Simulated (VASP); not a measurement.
# Cs2NaYI6 (Fm-3m) in VASP: single point with r2SCAN

Aim: the single point of Cs2NaYI6 with r2SCAN.

Everything below comes from runs of VASP 6.6.1. Logs are shortened: lines on timing, memory, paths and dates and some standing lists are left out, and cuts for length are marked.

### 1 The cell of the first run

It takes space group Fm-3m (No. 225, cubic). Conventional cell: a = 11.233 Å, b = 11.233 Å, c = 11.233 Å, α = 90.00°, β = 90.00°, γ = 90.00°. I (site symmetry 4mm) has 1 Y at 2.81 Å and 1 Na at 2.81 Å within 3.7 Å. Y (site symmetry m-3m) has 6 I at 2.81 Å within 3.7 Å. Within 5.2 Å of Cs (site symmetry -43m) lie 12 I at 3.97 Å and 4 Y at 4.86 Å and 4 Na at 4.86 Å. Na (site symmetry m-3m) has 6 I at 2.81 Å within 3.7 Å.

### 2 Single point, r2SCAN

Contents of POSCAR:

```
Cs2NaYI6
1.0
    0.0000000000      5.6165750000      5.6165750000
    5.6165750000      0.0000000000      5.6165750000
    5.6165750000      5.6165750000      0.0000000000
I Y Cs Na
6 1 2 1
Direct
    0.7500000000      0.2500000000      0.2500000000
    0.2500000000      0.7500000000      0.2500000000
    0.2500000000      0.7500000000      0.7500000000
    0.7500000000      0.2500000000      0.7500000000
    0.2500000000      0.2500000000      0.7500000000
    0.7500000000      0.7500000000      0.2500000000
    0.0000000000      0.0000000000      0.0000000000
    0.2500000000      0.2500000000      0.2500000000
    0.7500000000      0.7500000000      0.7500000000
    0.5000000000      0.5000000000      0.5000000000
```

Contents of INCAR.step1:

```
PREC = Accurate
ENCUT = 520
ISMEAR = 0
SIGMA = 0.058
LREAL = False
LASPH = True
NELM = 60
NBANDS = 50
GGA = PE
ALGO = Normal
EDIFF = 1E-4
LWAVE = True
LCHARG = False
```

Contents of INCAR.step2:

```
PREC = Accurate
ENCUT = 520
EDIFF = 1E-6
ISMEAR = 0
SIGMA = 0.058
LREAL = False
LASPH = True
NELM = 60
ALGO = Normal
ISIF = 2
LWAVE = False
LCHARG = False
METAGGA = R2SCAN
LMIXTAU = True
NBANDS = 50
ISTART = 1
```

Contents of KPOINTS:

```
regular mesh
0
Gamma
  4 4 4
```

Potentials or basis: VASP PAW PBE potentials, release 64 (I, Y_sv, Cs_sv, Na_pv).

Run with:

```sh
$ cat potpaw_PBE.64/I/POTCAR potpaw_PBE.64/Y_sv/POTCAR potpaw_PBE.64/Cs_sv/POTCAR potpaw_PBE.64/Na_pv/POTCAR > POTCAR
$ cp INCAR.step1 INCAR
$ mpirun -np 1 vasp_std > vasp.out
$ cp INCAR.step2 INCAR
$ mpirun -np 1 vasp_std > vasp.out
```

OUTCAR:

```text
PREC = Accurate
   ENCUT = 520
   EDIFF = 1E-6
   ISMEAR = 0
   LREAL = False
   LASPH = True
   NELM = 60
   ISIF = 2
   METAGGA = R2SCAN
   ISTART = 1

 ion  position               nearest neighbor table
   1  0.750  0.250  0.250-   7 2.81  10 2.81
   2  0.250  0.750  0.250-   7 2.81  10 2.81
   3  0.250  0.750  0.750-   7 2.81  10 2.81
   4  0.750  0.250  0.750-   7 2.81  10 2.81
   5  0.250  0.250  0.750-   7 2.81  10 2.81
   6  0.750  0.750  0.250-   7 2.81  10 2.81
   7  0.000  0.000  0.000-   1 2.81   2 2.81   3 2.81   4 2.81   5 2.81   6 2.81
   8  0.250  0.250  0.250-
   9  0.750  0.750  0.750-
  10  0.500  0.500  0.500-   1 2.81   2 2.81   3 2.81   4 2.81   5 2.81   6 2.81

  LATTYP: Found a face centered cubic cell.
 ALAT       =    11.2331500000

  Lattice vectors:

 A1 = (   0.0000000000,   5.6165750000,   5.6165750000)
 A2 = (   5.6165750000,   0.0000000000,   5.6165750000)
 A3 = (   5.6165750000,   5.6165750000,   0.0000000000)

Analysis of symmetry for initial positions (statically):
=====================================================================
 Subroutine PRICEL returns:
 Original cell was already a primitive cell.

 Routine SETGRP: Setting up the symmetry group for a
 face centered cubic supercell.

 Subroutine GETGRP returns: Found 48 space group operations
 (whereof 48 operations were pure point group operations)
 out of a pool of 48 trial point group operations.

The static configuration has the point symmetry O_h .

Analysis of symmetry for dynamics (positions and initial velocities):
=====================================================================
 Subroutine PRICEL returns:
 Original cell was already a primitive cell.

 Routine SETGRP: Setting up the symmetry group for a
 face centered cubic supercell.

 Subroutine GETGRP returns: Found 48 space group operations
 (whereof 48 operations were pure point group operations)
 out of a pool of 48 trial point group operations.

The dynamic configuration has the point symmetry O_h .

 Subroutine INISYM returns: Found 48 space group operations
 (whereof 48 operations are pure point group operations),
 and found     1 'primitive' translations

----------------------------------------------------------------------------------------

                                     Primitive cell

  volume of cell :     354.3600

  direct lattice vectors                    reciprocal lattice vectors
     0.000000000  5.616575000  5.616575000    -0.089022224  0.089022224  0.089022224
     5.616575000  0.000000000  5.616575000     0.089022224 -0.089022224  0.089022224
     5.616575000  5.616575000  0.000000000     0.089022224  0.089022224 -0.089022224

  length of vectors
     7.943036539  7.943036539  7.943036539     0.154191016  0.154191016  0.154191016

  position of ions in fractional coordinates (direct lattice)
     0.750000000  0.250000000  0.250000000
     0.250000000  0.750000000  0.250000000
     0.250000000  0.750000000  0.750000000
     0.750000000  0.250000000  0.750000000
     0.250000000  0.250000000  0.750000000
     0.750000000  0.750000000  0.250000000
     0.000000000  0.000000000  0.000000000
     0.250000000  0.250000000  0.250000000
     0.750000000  0.750000000  0.750000000
     0.500000000  0.500000000  0.500000000

  ion indices of the primitive-cell ions
   primitive index   ion index
                 1           1
                 2           2
                 3           3
                 4           4
                 5           5
                 6           6
                 7           7
                 8           8
                 9           9
                10          10

----------------------------------------------------------------------------------------

 KPOINTS: regular mesh

Automatic generation of k-mesh.
 Grid dimensions read from file:
 generate k-points for:    4    4    4

 Generating k-lattice:

  Cartesian coordinates                     Fractional coordinates (reciprocal lattice)
    -0.022255556  0.022255556  0.022255556     0.250000000  0.000000000  0.000000000
     0.022255556 -0.022255556  0.022255556     0.000000000  0.250000000  0.000000000
     0.022255556  0.022255556 -0.022255556     0.000000000  0.000000000  0.250000000

  Length of vectors
     0.038547754  0.038547754  0.038547754

  Shift w.r.t. Gamma in fractional coordinates (k-lattice)
     0.000000000  0.000000000  0.000000000

 Subroutine IBZKPT returns following result:
 ===========================================

 Found      8 irreducible k-points:

 Following reciprocal coordinates:
            Coordinates               Weight
  0.000000  0.000000  0.000000      1.000000
  0.250000  0.000000  0.000000      8.000000
  0.500000  0.000000  0.000000      4.000000
  0.250000  0.250000  0.000000      6.000000
  0.500000  0.250000  0.000000     24.000000
 -0.250000  0.250000  0.000000     12.000000
  0.500000  0.500000  0.000000      3.000000
 -0.250000  0.500000  0.250000      6.000000
   k-points           NKPTS =      8   k-points in BZ     NKDIM =      8   number of bands    NBANDS=     50
   number of dos      NEDOS =    301   number of ions     NIONS =     10
   total plane-waves  NPLWV = 216000
   dimension x,y,z NGX =    60 NGY =   60 NGZ =   60
   dimension x,y,z NGXF=   120 NGYF=  120 NGZF=  120
   ions per type =               6   1   2   1
   NGX,Y,Z   is equivalent  to a cutoff of  12.56, 12.56, 12.56 a.u.
   NGXF,Y,Z  is equivalent  to a cutoff of  25.12, 25.12, 25.12 a.u.
 SYSTEM =  unknown system
   PREC   = accura    normal or accurate (medium, high low for compatibility)
   ISTART =      1    job   : 0-new  1-cont  2-samecut
   ICHARG =      0    charge: 1-file 2-atom 10-const
   ISPIN  =      1    spin polarized calculation?
   LNONCOLLINEAR =      F non collinear calculations
   LSORBIT =      F    spin-orbit coupling
   LASPH  =      T    aspherical Exc in radial PAW
   ENCUT  =  520.0 eV  38.22 Ry    6.18 a.u.  14.77 14.77 14.77*2*pi/ulx,y,z
   NELM   =     60;   NELMIN=  2; NELMDL=  0     # of ELM steps
   EDIFF  = 0.1E-05   stopping-criterion for ELM
   LREAL  =      F    real-space projection
   EDIFFG = 0.1E-04   stopping-criterion for IOM
   NSW    =      0    number of steps for IOM
   IBRION =     -1    ionic relax: 0-MD 1-quasi-New 2-CG
   NFREE  =      0    steps in history (QN), initial steepest desc. (CG)
   ISIF   =      2    stress and relaxation
   ISYM   =      2    0-nonsym 1-usesym 2-fastsym
   POTIM  = 0.5000    time-step for ionic-motion
   TEBEG  =    0.0;   TEEND  =   0.0 temperature during run
   PSTRESS=    0.0 pullay stress
   NELECT =      78.0000    total number of electrons
   NUPDOWN=      -1.0000    fix difference up-down
   EMIN   =  10.00;   EMAX   =-10.00  energy-range for DOS
   EFERMI =   0.00;   METHOD = LEGACY
   ISMEAR =     0;   SIGMA  =   0.06  broadening in eV -4-tet -1-fermi 0-gaus
   EFERMI_NEDOS =   21; number of points for ismear=-14 and -15
   IALGO  =     38    algorithm
   IMIX   =      4    mixing-type and parameters
     AMIX     =   0.40;   BMIX     =  1.00
     AMIX_MAG =   1.60;   BMIX_MAG =  1.00
  volume/ion in A,a.u.               =      35.44       239.13
  Fermi-wavevector in a.u.,A,eV,Ry     =   0.988458  1.867914 13.293557  0.977049
  Thomas-Fermi vector in A             =   2.119986
   LORBIT       =      0    0 simple, 1 ext, 2 COOP (PROOUT), +10 PAW based schemes
   METAGGA = R2SCAN    functional components
   LHFCALC =     F    Hartree Fock is set to
   AEXX    =    0.0000 exact exchange contribution
   IVDW    =     0    specifies the selected vdW correction
   LEPSILON=     F    determine dielectric tensor
   LRPA    =     F    only Hartree local field effects (RPA)
 non-spin polarized calculation
 Gauss-broadening in eV      SIGMA  =   0.06
  energy-cutoff  :      520.00
  volume of cell :      354.36
 maximum number of plane-waves:      9577
   NGX = 29   NGY = 29   NGZ = 29

 number of electron      78.0000001 magnetization

 Free energy of the ion-electron system (eV)
  ---------------------------------------------------
  ext. energy  EPLUGINS =         0.00000000
  ---------------------------------------------------
  free energy    TOTEN  =      -236.20965742 eV

  energy without entropy =     -236.20965742  energy(sigma->0) =     -236.20965742

 E-fermi :   2.8336     XC(G=0):  -9.0136

 val. band max:        2.5824029473   @ k =   0.0000   0.0000   0.0000
 cond. band min:       5.9033609715   @ k =   0.0000   0.0000   0.0000
 fundamental gap:      3.3209580242
 Fermi energy:         2.8335985598

 k-point     1 :       0.0000    0.0000    0.0000
  band No.  band energies     occupation
      1     -40.3208      2.00000
      2     -20.9650      2.00000
      3     -20.9646      2.00000
      4     -20.9646      2.00000
      5     -19.8297      2.00000
      6     -19.8297      2.00000
[... 42 lines left out ...]
     49       8.2867      0.00000
     50       8.6895      0.00000

 k-point     2 :       0.2500    0.0000    0.0000
  band No.  band energies     occupation
      1     -40.3208      2.00000
      2     -20.9650      2.00000
      3     -20.9646      2.00000
      4     -20.9646      2.00000
      5     -19.8298      2.00000
      6     -19.8297      2.00000
[... 42 lines left out ...]
     49       8.6362      0.00000
     50       9.0048      0.00000

 k-point     3 :       0.5000    0.0000    0.0000
  band No.  band energies     occupation
      1     -40.3208      2.00000
      2     -20.9650      2.00000
      3     -20.9646      2.00000
      4     -20.9646      2.00000
      5     -19.8300      2.00000
      6     -19.8297      2.00000
[... 254 lines left out ...]
     49       9.2420      0.00000
     50       9.4201      0.00000

 k-point     8 :      -0.2500    0.5000    0.2500
  band No.  band energies     occupation
      1     -40.3208      2.00000
      2     -20.9650      2.00000
      3     -20.9646      2.00000
      4     -20.9646      2.00000
      5     -19.8298      2.00000
      6     -19.8298      2.00000
[... 42 lines left out ...]
     49       9.3735      0.00000
     50       9.3982      0.00000

------------------------ aborting loop because EDIFF is reached ----------------------------------------

  FORCE on cell =-STRESS in cart. coord.  units (eV):
  Direction    XX          YY          ZZ          XY          YZ          ZX
  --------------------------------------------------------------------------------------
  -------------------------------------------------------------------------------------
  Total       17.8439625     17.8439625     17.8439625      0.0000000      0.0000000      0.0000000
  in kB       80.6783857     80.6783857     80.6783857      0.0000000      0.0000000      0.0000000
  external PRESSURE =      80.6783857 kB  Pullay stress =       0.0000000 kB

 VOLUME and BASIS-vectors are now :
 -----------------------------------------------------------------------------
  energy-cutoff  :      520.00
  volume of cell :      354.36
      direct lattice vectors                 reciprocal lattice vectors
     0.000000000  5.616575000  5.616575000    -0.089022224  0.089022224  0.089022224
     5.616575000  0.000000000  5.616575000     0.089022224 -0.089022224  0.089022224
     5.616575000  5.616575000  0.000000000     0.089022224  0.089022224 -0.089022224

 POSITION                                       TOTAL-FORCE (eV/Angst)
 -----------------------------------------------------------------------------------
      2.80829      5.61658      5.61658         0.675124     -0.000000      0.000000
      5.61658      2.80829      5.61658         0.000000      0.675124      0.000000
      8.42486      5.61658      5.61658        -0.675124     -0.000000      0.000000
      5.61658      8.42486      5.61658         0.000000     -0.675124      0.000000
      5.61658      5.61658      2.80829         0.000000     -0.000000      0.675124
      5.61658      5.61658      8.42486         0.000000     -0.000000     -0.675124
      0.00000      0.00000      0.00000         0.000000     -0.000000      0.000000
      2.80829      2.80829      2.80829        -0.000000      0.000000      0.000000
      8.42486      8.42486      8.42486        -0.000000     -0.000000     -0.000000
      5.61658      5.61658      5.61658         0.000000     -0.000000      0.000000
 -----------------------------------------------------------------------------------
    total drift:                                0.000000     -0.000000     -0.000000

  FREE ENERGIE OF THE ION-ELECTRON SYSTEM (eV)
  ---------------------------------------------------
  free  energy   TOTEN  =      -236.2096574240 eV

  energy  without entropy=     -236.2096574240  energy(sigma->0) =     -236.20965742
```

It took 14 min on 1 thread of Intel Xeon Platinum 8259CL at 2.50GHz (Skylake/Cascade Lake), shared host; peak memory 0.64 GiB.

What came out:

```yaml
Free_energy: -236.2097 eV
Pressure: 8.1 GPa
Band_gap_on_the_k_mesh: 3.32 eV
```

Caveat: the cell stands under pressure; the PAW data sets were made with another functional, which shifts forces and pressure a little; spin-orbit coupling is left out, which moves the levels of the heavy elements. A k mesh can miss the band edges.
